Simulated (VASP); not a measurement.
VASP runs on AgCl (rock salt) share one base input (PBE GGA, plane waves, VASP's PBE PAW potentials (set 64)) and change the settings named in each case.

### INCAR
```
SYSTEM = AgCl
PREC = Accurate
ENCUT = 400
EDIFF = 1E-6
NELM = 100
ALGO = Normal
LREAL = .FALSE.
LASPH = .TRUE.
ISMEAR = 0
SIGMA = 0.05
GGA = PE
LMAXMIX = 4
LWAVE = .FALSE.
LCHARG = .FALSE.
ISIF = 2
```

**KPOINTS**
```
Automatic mesh
0
Gamma
7 7 7
0 0 0
```

### POSCAR
```
AgCl
1
    0.0000000000     2.8108890000     2.7582770000
    2.8070260000     0.0000000000     2.7582770000
    2.8070260000     2.8108890000     0.0000000000
Ag Cl
1 1
Direct
  0.0000000000   0.0000000000   0.0000000000
  0.4921770000   0.5078230000   0.5078230000
```

POTCAR, in this order: Ag Cl (PBE.64 set). Program: vasp_std.

```csv
change,E(σ→0) (eV/atom),−TS (eV)
base run,-2.6993,0.0000
NELECT = 17.5,-3.4998,-0.0017
NELECT = 17.9,-2.8730,-0.0027
NELECT = 17.98,-2.7347,-0.0010
NELECT = 18.02,-2.6485,-0.0006
NELECT = 18.1,-2.4245,-0.0005
NELECT = 18.5,-1.1108,-0.0033
```
Charged cells carry a uniform compensating background. Their energies depend on the arbitrary zero of the electrostatic potential, so the fall in energy as electrons are removed doesn't mean that the charged crystal is more stable.

Left out are runs that ran out of time, are held back, or changed the cell or the kind of run, fixed moments of cells without a moment, rows past the twelfth, gaps on odd meshes, pressures of charged cells and columns that move by less than the noise.

The compound is AgCl in the rock salt structure. The cell was not relaxed at this level, it is distorted from the ideal structure.
